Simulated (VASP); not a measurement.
# 1T-TiS2 monolayer and its bilayer, part 3 of 5

Aim: relax 1T-TiS2 monolayer, place its levels against the vacuum, then find how two sheets stack and bind.

VASP 6.6.1; PBE with D3(BJ), no spin polarisation; plane waves and PAW (Ti, S).

So far. Step 4 (Potential and states of the slab): The vacuum level lies 5.74 eV above the Fermi level at the upper face; both faces agree, as the slab has next to no dipole. Step 5 (The slab in a field, field -0.1): Energy at zero smearing: -20.59631 eV.

**6. The slab in a field, field 0.1**

INCAR

```
SYSTEM = TiS2
PREC = Normal
ENCUT = 350
EDIFF = 1E-06
NELM = 120
ISMEAR = 0
SIGMA = 0.03
LREAL = .FALSE.
ALGO = Fast
GGA = PE
IVDW = 12
NBANDS = 14
LASPH = .TRUE.
LORBIT = 11
LWAVE = .FALSE.
LCHARG = .FALSE.
KPAR = 4
IDIPOL = 3
LDIPOL = .TRUE.
DIPOL = 0.5 0.5 0.5
EFIELD = 0.1
```

POSCAR

```
TiS2
1.0
    3.3581736348      0.0000000000      0.0000000000
   -1.6790868174      2.9082636780      0.0000000000
    0.0000000000      0.0000000000     22.0000000000
Ti S
1 2
Direct
    0.0000000000      0.0000000000      0.5000000000
    0.3333333333      0.6666666667      0.4347139655
    0.6666666667      0.3333333333      0.5652860345
```

KPOINTS

```
Automatic mesh
0
Gamma
12 12 1
0 0 0
```

PAW data sets: Ti and S (PBE family, release 64).

On the command line:

```bash
$ mpirun -np 4 vasp_std
```

Output:

```text
[... set-up lines as in an earlier step ...]
 entering main loop
       N       E                     dE             d eps       ncg     rms          rms(c)
DAV:   1     0.112270891456E+03    0.11227E+03   -0.40895E+03   532   0.598E+02
DAV:   2    -0.672662876083E+01   -0.11900E+03   -0.11057E+03   856   0.156E+02
DAV:   3    -0.230343951481E+02   -0.16308E+02   -0.15888E+02   708   0.696E+01
DAV:   4    -0.235290279417E+02   -0.49463E+00   -0.49406E+00   694   0.141E+01
[...]
RMM:  22    -0.197583156451E+02   -0.45641E-05   -0.43135E-07   396   0.393E-03    0.186E-03
RMM:  23    -0.197583185474E+02   -0.29024E-05   -0.16628E-07   329   0.288E-03    0.683E-04
RMM:  24    -0.197583189634E+02   -0.41597E-06   -0.51552E-08   250   0.156E-03
   1 F= -.20596524E+02 E0= -.20596308E+02  d E =-.432806E-03
```

It took 5.4 s on 4 MPI ranks of Intel Xeon 6975P-C (Granite Rapids), shared host; peak memory 0.71 GiB; 20 s of CPU time.

From OUTCAR (step 6):

```text
 Edisp (eV)   -0.83821

  Total      -0.00645    -0.00645     0.01038     0.00000     0.00000    -0.00000
  in kB      -0.04812    -0.04812     0.07738     0.00000     0.00000    -0.00000
  external pressure =       -0.01 kB  Pullay stress =        0.00 kB

 POSITION                                       TOTAL-FORCE (eV/Angst)
 -----------------------------------------------------------------------------------
      0.00000      0.00000     11.00000        -0.000000     -0.000000     -0.028258
     -0.00000      1.93884      9.56371         0.000000     -0.000000      0.004257
      1.67909      0.96942     12.43629        -0.000000      0.000000      0.024001
 -----------------------------------------------------------------------------------
    total drift:                               -0.000000      0.000000     -0.000142

  FREE ENERGIE OF THE ION-ELECTRON SYSTEM (eV)
  ---------------------------------------------------
  free  energy   TOTEN  =       -20.5965242226 eV

  energy  without entropy=      -20.5960914162  energy(sigma->0) =      -20.59630782

[... 2 parts as in an earlier step ...]

[... 1 further part left out ...]
[key lines of the parts left out:]
E-fermi :  -3.1950
```

Numbers from this step:

```yaml
dipole_moment: 0, 0, 0.02623 e·Å
```

Energy at zero smearing: -20.59631 eV.

**7. A rigid stacking**

System of this step: bilayer of 1T-TiS2 monolayer. The cell holds 6 atoms: 2 Ti and 4 S. Cell: a = 3.358 Å, b = 3.358 Å, c = 25.845 Å, α = 90.0°, β = 90.0°, γ = 120.0°. upper sheet same orientation, shifted by (0.00, 0.00). Vacuum lies along c.

Two rigid sheets are set at a typed distance in several high-symmetry stackings, to find where to start. The upper sheet is shifted or turned in the plane and never flipped over.

INCAR: that of step 6 with these lines changed.

```diff
@@ -3,3 +3,3 @@
 ENCUT = 350
-EDIFF = 1E-06
+EDIFF = 1E-05
 NELM = 120
@@ -11,3 +11,3 @@
 IVDW = 12
-NBANDS = 14
+NBANDS = 22
 LASPH = .TRUE.
@@ -20,2 +20 @@
 DIPOL = 0.5 0.5 0.5
-EFIELD = 0.1
```

POSCAR

```
TiS2
1.0
    3.3581736348      0.0000000000      0.0000000000
   -1.6790868174      2.9082636780      0.0000000000
    0.0000000000      0.0000000000     25.8451710360
Ti S
2 4
Direct
    0.0000000000      0.0000000000      0.3844545200
    0.0000000000      0.0000000000      0.6155454800
    0.3333333300      0.6666666700      0.3288815500
    0.6666666700      0.3333333300      0.4400274800
    0.3333333300      0.6666666700      0.5599725200
    0.6666666700      0.3333333300      0.6711184500
```

KPOINTS is that of step 6.

On the command line:

```bash
$ mpirun -np 4 vasp_std
```

Output:

```text
[banner, memory and clock lines left out]
running    4 mpi-ranks, on    1 nodes
 distrk:  each k-point on    1 cores,    4 groups
 distr:  one band on    1 cores,    1 groups

 POSCAR found type information on POSCAR TiS
 POSCAR found :  2 types and       6 ions
 LDA part: xc-table for (Slater+PW92), standard interpolation
 POSCAR, INCAR and KPOINTS ok, starting setup
 FFT: planning ... GRIDC
 FFT: planning ... GRID_SOFT
 FFT: planning ... GRID
 WAVECAR not read
 entering main loop
       N       E                     dE             d eps       ncg     rms          rms(c)
DAV:   1     0.239842433653E+03    0.23984E+03   -0.89935E+03   836   0.833E+02
DAV:   2    -0.178665620260E+01   -0.24163E+03   -0.23195E+03  1122   0.217E+02
DAV:   3    -0.452065779244E+02   -0.43420E+02   -0.41571E+02  1100   0.984E+01
DAV:   4    -0.469590041556E+02   -0.17524E+01   -0.17467E+01  1034   0.235E+01
DAV:   5    -0.470133762351E+02   -0.54372E-01   -0.54350E-01  1102   0.430E+00    0.260E+01
RMM:   6    -0.406812994390E+02    0.63321E+01   -0.49672E+01   873   0.409E+01    0.856E+00
RMM:   7    -0.399219569246E+02    0.75934E+00   -0.11552E+01   836   0.259E+01    0.111E+01
RMM:   8    -0.396096889070E+02    0.31227E+00   -0.73380E+00   849   0.186E+01    0.560E+00
RMM:   9    -0.394860990344E+02    0.12359E+00   -0.13418E+00   850   0.983E+00    0.208E+00
RMM:  10    -0.395094581214E+02   -0.23359E-01   -0.47841E-01  1017   0.278E+00    0.140E+00
RMM:  11    -0.395115358562E+02   -0.20777E-02   -0.71596E-02   997   0.140E+00    0.446E-01
RMM:  12    -0.395132306432E+02   -0.16948E-02   -0.16218E-02   965   0.824E-01    0.317E-01
RMM:  13    -0.395128850164E+02    0.34563E-03   -0.57427E-03  1117   0.346E-01    0.184E-01
RMM:  14    -0.395125522276E+02    0.33279E-03   -0.42025E-03  1000   0.273E-01    0.117E-01
RMM:  15    -0.395127231643E+02   -0.17094E-03   -0.70470E-04  1124   0.151E-01    0.111E-01
RMM:  16    -0.395129027533E+02   -0.17959E-03   -0.14737E-04   999   0.709E-02    0.322E-02
RMM:  17    -0.395129104961E+02   -0.77428E-05   -0.57040E-05   887   0.411E-02
   1 F= -.41471291E+02 E0= -.41470987E+02  d E =-.607837E-03
```

Run time: 6.8 s. Hardware: 4 MPI ranks; peak memory 0.79 GiB.

From OUTCAR (step 7):

```text
   k-points           NKPTS =     19   k-points in BZ     NKDIM =     19   number of bands    NBANDS=     22

   ENCUT  =  350.0 eV  25.72 Ry    5.07 a.u.   5.12  5.12 39.42*2*pi/ulx,y,z

   NELECT =      32.0000    total number of electrons

 E-fermi :  -1.4703

 k-point     1 :       0.0000    0.0000    0.0000
  band No.  band energies     occupation
    ...
      8      -4.1182      2.00000
      9      -4.1064      2.00000
     10      -4.1064      2.00000
     11      -3.3502      2.00000
     12      -2.4018      2.00000
     13      -1.3026      0.00000
     14      -1.3026      0.00000
     15      -1.2520      0.00000
     16      -1.2520      0.00000
     17      -0.9679      0.00000
    ...

 Edisp (eV)   -1.95838

  Total      -0.27879    -0.27879    -0.55008     0.00000     0.00000     0.00000
  in kB      -1.76958    -1.76958    -3.49160     0.00000     0.00000     0.00000
  external pressure =       -2.34 kB  Pullay stress =        0.00 kB

 POSITION                                       TOTAL-FORCE (eV/Angst)
 -----------------------------------------------------------------------------------
      0.00000      0.00000      9.93629         0.000000      0.000000      0.092278
      0.00000      0.00000     15.90888         0.000000      0.000000     -0.092278
     -0.00000      1.93884      8.50000        -0.000000     -0.000000     -0.012641
      1.67909      0.96942     11.37259         0.000000      0.000000      0.054550
     -0.00000      1.93884     14.47259        -0.000000      0.000000     -0.054550
      1.67909      0.96942     17.34517         0.000000     -0.000000      0.012641
 -----------------------------------------------------------------------------------
    total drift:                               -0.000000      0.000000      0.000000

  FREE ENERGIE OF THE ION-ELECTRON SYSTEM (eV)
  ---------------------------------------------------
  free  energy   TOTEN  =       -41.4712907608 eV

  energy  without entropy=      -41.4706829235  energy(sigma->0) =      -41.47098684

 vacuum level on the upper side and lower side of the slab         4.343         4.343

[... 2 parts as in an earlier step ...]

[... 14 further parts left out ...]
```

This step gave:

| Quantity | Value |
| --- | --- |
| electronic cycles | 17 |
| electrons | 32 |
| free energy (TOTEN) | -41.47 eV |
| energy at zero smearing | -41.47 eV |
| Fermi energy | -1.470 eV |
| dipole moment | 0, 0, 0 e·Å |

Force by atom:

| atom | x (eV/Å) | y (eV/Å) | z (eV/Å) | size |
| --- | --- | --- | --- | --- |
| Ti1 | 0.0000 | 0.0000 | 0.0923 | 0.0923 |
| Ti2 | 0.0000 | 0.0000 | -0.0923 | 0.0923 |
| S3 | 0.0000 | 0.0000 | -0.0126 | 0.0126 |
| S4 | 0.0000 | 0.0000 | 0.0546 | 0.0546 |
| S5 | 0.0000 | 0.0000 | -0.0546 | 0.0546 |
| S6 | 0.0000 | 0.0000 | 0.0126 | 0.0126 |

Energy at zero smearing: -41.47099 eV.

**8. A rigid stacking**

INCAR is that of step 7.

POSCAR

```
TiS2
1.0
    3.3581736348      0.0000000000      0.0000000000
   -1.6790868174      2.9082636780      0.0000000000
    0.0000000000      0.0000000000     25.8451710360
Ti S
2 4
Direct
    0.0000000000      0.0000000000      0.3844545200
    0.3333333300      0.6666666700      0.6155454800
    0.3333333300      0.6666666700      0.3288815500
    0.6666666700      0.3333333300      0.4400274800
    0.6666666700      0.3333333300      0.5599725200
    0.0000000000      1.0000000000      0.6711184500
```

KPOINTS is that of step 7.

On the command line:

```bash
$ mpirun -np 4 vasp_std
```

Output:

```text
[... set-up lines as in an earlier step ...]
 entering main loop
       N       E                     dE             d eps       ncg     rms          rms(c)
DAV:   1     0.239628107873E+03    0.23963E+03   -0.89966E+03   836   0.833E+02
DAV:   2    -0.210659840106E+01   -0.24173E+03   -0.22967E+03  1152   0.217E+02
DAV:   3    -0.455012519386E+02   -0.43395E+02   -0.42200E+02  1120   0.998E+01
DAV:   4    -0.468561830286E+02   -0.13549E+01   -0.13042E+01  1054   0.207E+01
[...]
RMM:  17    -0.394399747652E+02   -0.14607E-04   -0.90841E-05   946   0.481E-02    0.239E-02
RMM:  18    -0.394401121462E+02   -0.13738E-03   -0.31662E-04  1121   0.632E-02    0.302E-02
RMM:  19    -0.394401106670E+02    0.14792E-05   -0.11611E-05   632   0.242E-02
   1 F= -.41394835E+02 E0= -.41394523E+02  d E =-.623925E-03
```

Elapsed: 8.2 s, on 4 MPI ranks; peak memory 0.82 GiB.

OUTCAR, selected parts (step 8):

```text
 Edisp (eV)   -1.95472

  Total      -0.20984    -0.20984     0.05258     0.00000     0.00000     0.00000
  in kB      -1.33196    -1.33196     0.33376     0.00000     0.00000     0.00000
  external pressure =       -0.78 kB  Pullay stress =        0.00 kB

 POSITION                                       TOTAL-FORCE (eV/Angst)
 -----------------------------------------------------------------------------------
      0.00000      0.00000      9.93629        -0.000000      0.000000      0.124011
     -0.00000      1.93884     15.90888         0.000000      0.000000     -0.124011
     -0.00000      1.93884      8.50000         0.000000      0.000000     -0.026131
      1.67909      0.96942     11.37259        -0.000000      0.000000     -0.196407
      1.67909      0.96942     14.47259         0.000000     -0.000000      0.196407
      0.00000      0.00000     17.34517         0.000000      0.000000      0.026131
 -----------------------------------------------------------------------------------
    total drift:                               -0.000011      0.000006      0.000504

  FREE ENERGIE OF THE ION-ELECTRON SYSTEM (eV)
  ---------------------------------------------------
  free  energy   TOTEN  =       -41.3948351642 eV

  energy  without entropy=      -41.3942112395  energy(sigma->0) =      -41.39452320

[... 2 parts as in an earlier step ...]

[... 1 further part left out ...]
[key lines of the parts left out:]
E-fermi :  -1.4717
```

Energy at zero smearing: -41.39452 eV.

**9. A rigid stacking**

INCAR is that of step 8.

POSCAR

```
TiS2
1.0
    3.3581736348      0.0000000000      0.0000000000
   -1.6790868174      2.9082636780      0.0000000000
    0.0000000000      0.0000000000     25.8451710360
Ti S
2 4
Direct
    0.0000000000      0.0000000000      0.3844545200
    0.6666666700      0.3333333300      0.6155454800
    0.3333333300      0.6666666700      0.3288815500
    0.6666666700      0.3333333300      0.4400274800
    1.0000000000      0.0000000000      0.5599725200
    0.3333333300      0.6666666700      0.6711184500
```

KPOINTS is that of step 8.

On the command line:

```bash
$ mpirun -np 4 vasp_std
```

Output:

```text
[... set-up lines as in an earlier step ...]
 entering main loop
       N       E                     dE             d eps       ncg     rms          rms(c)
DAV:   1     0.242385079085E+03    0.24239E+03   -0.89844E+03   836   0.833E+02
DAV:   2    -0.247821092118E+01   -0.24486E+03   -0.23524E+03  1206   0.216E+02
DAV:   3    -0.452705141221E+02   -0.42792E+02   -0.41017E+02  1064   0.995E+01
DAV:   4    -0.469459514282E+02   -0.16754E+01   -0.16466E+01  1042   0.228E+01
[...]
RMM:  17    -0.394903664846E+02   -0.25772E-04   -0.64862E-05   919   0.426E-02    0.334E-02
RMM:  18    -0.394904881994E+02   -0.12171E-03   -0.25701E-04  1132   0.601E-02    0.321E-02
RMM:  19    -0.394904920236E+02   -0.38243E-05   -0.21626E-05   637   0.265E-02
   1 F= -.41448375E+02 E0= -.41448079E+02  d E =-.591894E-03
```

Wall time 7.6 s (4 MPI ranks); peak memory 0.82 GiB.

Parts of OUTCAR (step 9):

```text
 Edisp (eV)   -1.95788

  Total      -0.22433    -0.22433    -0.38013     0.00000     0.00000     0.00000
  in kB      -1.42392    -1.42392    -2.41281     0.00000     0.00000     0.00000
  external pressure =       -1.75 kB  Pullay stress =        0.00 kB

 POSITION                                       TOTAL-FORCE (eV/Angst)
 -----------------------------------------------------------------------------------
      0.00000      0.00000      9.93629         0.000000      0.000000      0.067012
      1.67909      0.96942     15.90888         0.000000      0.000000     -0.067012
     -0.00000      1.93884      8.50000         0.000000      0.000000     -0.013389
      1.67909      0.96942     11.37259         0.000000     -0.000000      0.014551
      0.00000      0.00000     14.47259        -0.000000      0.000000     -0.014551
     -0.00000      1.93884     17.34517        -0.000000     -0.000000      0.013389
 -----------------------------------------------------------------------------------
    total drift:                                0.000008     -0.000004      0.000176

  FREE ENERGIE OF THE ION-ELECTRON SYSTEM (eV)
  ---------------------------------------------------
  free  energy   TOTEN  =       -41.4483753014 eV

  energy  without entropy=      -41.4477834079  energy(sigma->0) =      -41.44807935

[... 2 parts as in an earlier step ...]

[... 1 further part left out ...]
[key lines of the parts left out:]
E-fermi :  -1.4662
```

Energy at zero smearing: -41.44808 eV.

**10. A rigid stacking**

INCAR is that of step 9.

POSCAR

```
TiS2
1.0
    3.3581736348      0.0000000000      0.0000000000
   -1.6790868174      2.9082636780      0.0000000000
    0.0000000000      0.0000000000     25.8451710360
Ti S
2 4
Direct
    0.0000000000      0.0000000000      0.3844545200
    0.0000000000      0.0000000000      0.6155454800
    0.3333333300      0.6666666700      0.3288815500
    0.6666666700      0.3333333300      0.4400274800
    0.6666666700      0.3333333300      0.5599725200
    0.3333333300      0.6666666700      0.6711184500
```

KPOINTS is that of step 9.

On the command line:

```bash
$ mpirun -np 4 vasp_std
```

Output:

```text
[... set-up lines as in an earlier step ...]
 entering main loop
       N       E                     dE             d eps       ncg     rms          rms(c)
DAV:   1     0.241244752773E+03    0.24124E+03   -0.89899E+03   836   0.833E+02
DAV:   2    -0.337530892254E+01   -0.24462E+03   -0.23570E+03  1198   0.216E+02
DAV:   3    -0.453512594394E+02   -0.41976E+02   -0.40477E+02  1126   0.979E+01
DAV:   4    -0.468601016058E+02   -0.15088E+01   -0.15033E+01  1026   0.215E+01
[...]
RMM:  17    -0.394429512263E+02   -0.93866E-05   -0.15005E-04   970   0.628E-02    0.242E-02
RMM:  18    -0.394430776020E+02   -0.12638E-03   -0.20902E-04   955   0.572E-02    0.277E-02
RMM:  19    -0.394430767425E+02    0.85943E-06   -0.19710E-05   606   0.313E-02
   1 F= -.41397797E+02 E0= -.41397500E+02  d E =-.594932E-03
```

Elapsed: 9.4 s, on 4 MPI ranks; peak memory 0.82 GiB; 35 s of CPU time.

Parts of OUTCAR (step 10):

```text
 Edisp (eV)   -1.95472

  Total      -0.22970    -0.22970     0.03655     0.00000     0.00000     0.00000
  in kB      -1.45801    -1.45801     0.23203     0.00000     0.00000     0.00000
  external pressure =       -0.89 kB  Pullay stress =        0.00 kB

 POSITION                                       TOTAL-FORCE (eV/Angst)
 -----------------------------------------------------------------------------------
      0.00000      0.00000      9.93629        -0.000000     -0.000000      0.136331
      0.00000      0.00000     15.90888        -0.000000     -0.000000     -0.136331
     -0.00000      1.93884      8.50000        -0.000000     -0.000000     -0.026428
      1.67909      0.96942     11.37259         0.000000      0.000000     -0.204745
      1.67909      0.96942     14.47259        -0.000000      0.000000      0.204745
     -0.00000      1.93884     17.34517         0.000000      0.000000      0.026428
 -----------------------------------------------------------------------------------
    total drift:                               -0.000002      0.000001      0.000000

  FREE ENERGIE OF THE ION-ELECTRON SYSTEM (eV)
  ---------------------------------------------------
  free  energy   TOTEN  =       -41.3977970193 eV

  energy  without entropy=      -41.3972020878  energy(sigma->0) =      -41.39749955

[... 2 parts as in an earlier step ...]

[... 1 further part left out ...]
[key lines of the parts left out:]
E-fermi :  -1.5042
```

Energy at zero smearing: -41.39750 eV.

**11. A rigid stacking**

INCAR is that of step 10.

POSCAR

```
TiS2
1.0
    3.3581736348      0.0000000000      0.0000000000
   -1.6790868174      2.9082636780      0.0000000000
    0.0000000000      0.0000000000     25.8451710360
Ti S
2 4
Direct
    0.0000000000      0.0000000000      0.3844545200
    0.3333333300      0.6666666700      0.6155454800
    0.3333333300      0.6666666700      0.3288815500
    0.6666666700      0.3333333300      0.4400274800
    0.0000000000      1.0000000000      0.5599725200
    0.6666666700      0.3333333300      0.6711184500
```

KPOINTS is that of step 10.

On the command line:

```bash
$ mpirun -np 4 vasp_std
```

Output:

```text
[... set-up lines as in an earlier step ...]
 entering main loop
       N       E                     dE             d eps       ncg     rms          rms(c)
DAV:   1     0.240591172276E+03    0.24059E+03   -0.89926E+03   836   0.833E+02
DAV:   2    -0.329774554249E+01   -0.24389E+03   -0.23330E+03  1218   0.217E+02
DAV:   3    -0.453177072054E+02   -0.42020E+02   -0.40848E+02  1098   0.988E+01
DAV:   4    -0.469591669206E+02   -0.16415E+01   -0.16309E+01  1022   0.230E+01
[...]
RMM:  22    -0.394988204150E+02   -0.20598E-04   -0.12026E-05   551   0.149E-02    0.364E-03
RMM:  23    -0.394988309509E+02   -0.10536E-04   -0.34624E-06   502   0.958E-03    0.203E-03
RMM:  24    -0.394988390017E+02   -0.80509E-05   -0.11624E-06   424   0.605E-03
   1 F= -.41456973E+02 E0= -.41456519E+02  d E =-.907311E-03
```

Wall time 9.4 s (4 MPI ranks); peak memory 0.81 GiB; 35 s of CPU time.

OUTCAR, selected parts (step 11):

```text
 Edisp (eV)   -1.95813

  Total      -0.25549    -0.25549    -0.47221     0.00000     0.00000     0.00000
  in kB      -1.62169    -1.62169    -2.99730     0.00000     0.00000     0.00000
  external pressure =       -2.08 kB  Pullay stress =        0.00 kB

 POSITION                                       TOTAL-FORCE (eV/Angst)
 -----------------------------------------------------------------------------------
      0.00000      0.00000      9.93629         0.000000     -0.000000      0.047520
     -0.00000      1.93884     15.90888         0.000000     -0.000000     -0.091633
     -0.00000      1.93884      8.50000         0.000000     -0.000000     -0.004180
      1.67909      0.96942     11.37259        -0.000000      0.000000      0.052779
      0.00000      0.00000     14.47259        -0.000000     -0.000000     -0.022111
      1.67909      0.96942     17.34517         0.000000     -0.000000      0.017624
 -----------------------------------------------------------------------------------
    total drift:                               -0.000010      0.000006     -0.001005

  FREE ENERGIE OF THE ION-ELECTRON SYSTEM (eV)
  ---------------------------------------------------
  free  energy   TOTEN  =       -41.4569728832 eV

  energy  without entropy=      -41.4560655727  energy(sigma->0) =      -41.45651923

[... 2 parts as in an earlier step ...]

[... 1 further part left out ...]
[key lines of the parts left out:]
E-fermi :  -1.4193
```

Energy at zero smearing: -41.45652 eV.

(Part 3 of 5 ends here.)

[Lines on the potential files, build, host, timing and source positions are cut from VASP's logs without a mark.]

[Logs are printed without paths, hosts, clocks, repeated set-up lines and the standing remarks that a program may print on its own settings, such as how far it seeks lower states.]

[Hosts, paths, dates, database ids (printed as entryN), source tags and the programs' standing remarks are cut or masked in the printed files.]

[Runs that stopped without an error message from VASP are left out.]

[In band tables of VASP the shares of atoms and orbitals are scaled to a sum of 1 inside the atoms' spheres.]
